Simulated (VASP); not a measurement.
# NbB2 (P6/mmm) in VASP: a series of runs, part 2 of 2

VASP 6.6.1. Earlier steps stand in the parts before.

### Step 3. Single point, PBE

This run uses another cell than the first one, of 9.31 Å³/atom.

INCAR

```
  ALGO = Normal
  EDIFF = 1E-6
  ENCUT = 520
  GGA = PE
  ISIF = 2
  ISMEAR = -1
  LASPH = T
  LCHARG = F
  LREAL = F
  LWAVE = F
  NBANDS = 16
  NELM = 80
  PREC = Accurate
  SIGMA = 0.1
```

KPOINTS

```
k-points
0
Gamma
  12 12 9
```

POSCAR

```
NbB2
1.0
    3.1200000000      0.0000000000      0.0000000000
   -1.5600000000      2.7019992598      0.0000000000
    0.0000000000      0.0000000000      3.3125273312
Nb B
1 2
Direct
    0.0000000000      0.0000000000      0.0000000000
    0.3333333333      0.6666666667      0.5000000000
    0.6666666667      0.3333333333      0.5000000000
```

Potentials or basis: VASP PAW PBE potentials, release 64 (Nb_sv, B).

Command:

```console
> cat potpaw_PBE.64/Nb_sv/POTCAR potpaw_PBE.64/B/POTCAR > POTCAR
> mpirun -np 1 vasp_std > vasp.out
```

OUTCAR:

```text
EDIFF = 1E-6
   ENCUT = 520
   GGA = PE
   ISIF = 2
   ISMEAR = -1
   LASPH = T
   LREAL = F
   NELM = 80
   PREC = Accurate

 ion  position               nearest neighbor table
   1  0.000  0.000  0.000-   2 2.45   3 2.45   2 2.45   3 2.45   2 2.45   2 2.45   3 2.45   3 2.45
                             3 2.45   3 2.45   2 2.45   2 2.45
   2  0.333  0.667  0.500-   3 1.80   3 1.80   3 1.80   1 2.45   1 2.45   1 2.45   1 2.45   1 2.45
                             1 2.45
   3  0.667  0.333  0.500-   2 1.80   2 1.80   2 1.80   1 2.45   1 2.45   1 2.45   1 2.45   1 2.45
                             1 2.45

  LATTYP: Found a hexagonal cell.
 ALAT       =     3.1200000000
 C/A-ratio  =     1.0617074779

  Lattice vectors:

 A1 = (   3.1200000000,   0.0000000000,   0.0000000000)
 A2 = (  -1.5600000000,   2.7019992598,   0.0000000000)
 A3 = (   0.0000000000,   0.0000000000,   3.3125273312)

Analysis of symmetry for initial positions (statically):
=====================================================================
 Subroutine PRICEL returns:
 Original cell was already a primitive cell.

 Routine SETGRP: Setting up the symmetry group for a
 hexagonal supercell.

 Subroutine GETGRP returns: Found 24 space group operations
 (whereof 24 operations were pure point group operations)
 out of a pool of 24 trial point group operations.

The static configuration has the point symmetry D_6h.

Analysis of symmetry for dynamics (positions and initial velocities):
=====================================================================
 Subroutine PRICEL returns:
 Original cell was already a primitive cell.

 Routine SETGRP: Setting up the symmetry group for a
 hexagonal supercell.

 Subroutine GETGRP returns: Found 24 space group operations
 (whereof 24 operations were pure point group operations)
[... 120 lines left out ...]
   EFERMI_NEDOS =   21; number of points for ismear=-14 and -15
   IALGO  =     38    algorithm
   IMIX   =      4    mixing-type and parameters
     AMIX     =   0.40;   BMIX     =  1.00
     AMIX_MAG =   1.60;   BMIX_MAG =  1.00
  volume/ion in A,a.u.               =       9.31        62.82
  Fermi-wavevector in a.u.,A,eV,Ry     =   1.439880  2.720978 28.208335  2.073254
  Thomas-Fermi vector in A             =   2.558686
   LORBIT       =      0    0 simple, 1 ext, 2 COOP (PROOUT), +10 PAW based schemes
   GGA     = PE    functional components
   LHFCALC =     F    Hartree Fock is set to
   AEXX    =    0.0000 exact exchange contribution
   IVDW    =     0    specifies the selected vdW correction
   LEPSILON=     F    determine dielectric tensor
   LRPA    =     F    only Hartree local field effects (RPA)
 non-spin polarized calculation
  energy-cutoff  :      520.00
  volume of cell :       27.93
 maximum number of plane-waves:       765
 NGX is ok and might be reduce to    24
   NGX = 11   NGY = 11   NGZ = 13

 number of electron      19.0000001 magnetization

 Free energy of the ion-electron system (eV)
  ---------------------------------------------------
  ext. energy  EPLUGINS =         0.00000000
  ---------------------------------------------------
  free energy    TOTEN  =       -25.84299473 eV

  energy without entropy =      -25.80911065  energy(sigma->0) =      -25.82605269

 E-fermi :  12.4190     XC(G=0): -13.0362

 val. band max:       12.4003726403   @ k =   0.1667  -0.0000   0.3333
 cond. band min:      12.4368759251   @ k =   0.2500   0.1667   0.0000
 fundamental gap:      0.0365032847
 Fermi energy:        12.4189512313

 k-point     1 :       0.0000    0.0000    0.0000
  band No.  band energies     occupation
      1     -43.3713      2.00000
      2     -19.5330      2.00000
      3     -19.1187      2.00000
      4     -19.1187      2.00000
      5      -1.8136      2.00000
      6       8.0925      2.00000
[... 433 lines left out ...]
      3     -19.4816      2.00000
      4     -19.2368      2.00000
      5       0.3055      2.00000
      6       4.5298      2.00000
[... 8 lines left out ...]
     15      19.0156      0.00000
     16      22.1215      0.00000

 [... further k-points ...]

------------------------ aborting loop because EDIFF is reached ----------------------------------------

  FORCE on cell =-STRESS in cart. coord.  units (eV):
  Direction    XX          YY          ZZ          XY          YZ          ZX
  --------------------------------------------------------------------------------------
  -------------------------------------------------------------------------------------
  Total       -0.3719046     -0.3719046      0.1134732     -0.0000000     -0.0000000      0.0000000
  in kB      -21.3374685    -21.3374685      6.5103567     -0.0000000     -0.0000000      0.0000000
  external PRESSURE =     -12.0548601 kB  Pullay stress =       0.0000000 kB

 VOLUME and BASIS-vectors are now :
 -----------------------------------------------------------------------------
  energy-cutoff  :      520.00
  volume of cell :       27.93
      direct lattice vectors                 reciprocal lattice vectors
     3.120000000  0.000000000  0.000000000     0.320512821  0.185048163  0.000000000
    -1.560000000  2.701999260  0.000000000     0.000000000  0.370096326  0.000000000
     0.000000000  0.000000000  3.312527331     0.000000000  0.000000000  0.301884302

 POSITION                                       TOTAL-FORCE (eV/Angst)
 -----------------------------------------------------------------------------------
      0.00000      0.00000      0.00000         0.000000      0.000000     -0.000000
     -0.00000      1.80133      1.65626         0.000000     -0.000000     -0.000000
      1.56000      0.90067      1.65626        -0.000000      0.000000      0.000000
 -----------------------------------------------------------------------------------
    total drift:                               -0.000000      0.000000      0.000000

  FREE ENERGIE OF THE ION-ELECTRON SYSTEM (eV)
  ---------------------------------------------------
  free  energy   TOTEN  =       -25.8429947332 eV

  energy  without entropy=      -25.8091106469  energy(sigma->0) =      -25.82605269
```

Wall time 80 s (1 thread of AMD EPYC 7R13, shared host); peak memory 0.14 GiB.

Results:

```
Free energy            : -25.8430 eV
Pressure               : -1.2 GPa
Band gap on the k mesh : zero (an odd number of electrons rules out a gap without spin polarisation)
```

Stress tensor (GPa, compression positive):
```
-2.13  0.00  0.00
 0.00 -2.13  0.00
 0.00  0.00  0.65
```

Levels at points of the mesh, in eV from the Fermi level:
| k point | band 6 | band 7 | band 8 | band 9 | band 10 | band 11 | band 12 | band 13 |
| --- | --- | --- | --- | --- | --- | --- | --- | --- |
| (0.00, 0.00, 0.00) | -4.33 | -4.33 | -4.21 | -3.09 | 1.22 | 1.22 | 3.13 | 3.13 |
| (0.50, 0.00, 0.00) | -9.82 | -5.10 | -4.40 | -4.24 | 0.32 | 1.74 | 2.46 | 3.07 |

Caveat: an odd number of electrons without spin polarisation forces a metal; a magnetic or distorted state may lie lower.

The gap in the log of VASP goes by the Fermi energy; the results here count the filled bands.